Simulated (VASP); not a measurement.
Data:

```yaml
crystal:
  lattice:
    - [0.00000, 2.92277, 2.92277]
    - [2.92277, 0.00000, 2.92277]
    - [2.92277, 2.92277, 0.00000]
  atoms:
    - { symbol: Pb, position: [0.00000, 0.00000, 0.00000] }
    - { symbol: S, position: [0.50000, 0.50000, 0.50000] }
```

Computed with LDA (Ceperley-Alder, Perdew-Zunger), VASP's LDA PAW potentials (set 64) (plane waves; VASP). Numerical set-up: 480 eV cut-off, 10×10×10 Γ-centred mesh, Gaussian smearing of 0.050 eV, potentials Pb_d S.

Stress in GPa, positive for a compressed cell; the cube axes lie along x, y and z, and the ions stay on their sites.

| strain | σxx | σyy | σzz |
|---|---|---|---|
| none | 0.07 | 0.07 | 0.07 |
| εxx = +0.5 %, εyy = +0.5 % | -0.79 | -0.79 | -0.09 |
| εxx = -0.5 %, εyy = -0.5 % | 0.98 | 0.98 | 0.21 |
| εxx = +1.0 %, εyy = +1.0 % | -1.60 | -1.60 | -0.24 |
| εxx = -1.0 %, εyy = -1.0 % | 1.94 | 1.94 | 0.36 |
| εxx = -1.5 %, εyy = -1.5 % | 2.97 | 2.97 | 0.51 |

Problem. Fit C11 and C12 to these rows, and predict the stress for εxx = -2.0 %, εyy = -2.0 %.

Solution. Least squares on Δσ_i = −C11 ε_i − C12 (ε_j + ε_k) over all components shown gives C11 = 170 GPa and C12 = 15 GPa, and so σxx, σyy, σzz = 3.76, 3.76, 0.66 GPa. The run gave 4.08, 4.08, 0.67 GPa; the difference holds the non-linear terms and numerical noise.

Left out are shears, moved atoms, failed runs and, from the fit, strains over 2.5 %.

The compound is PbS in the rock salt structure.
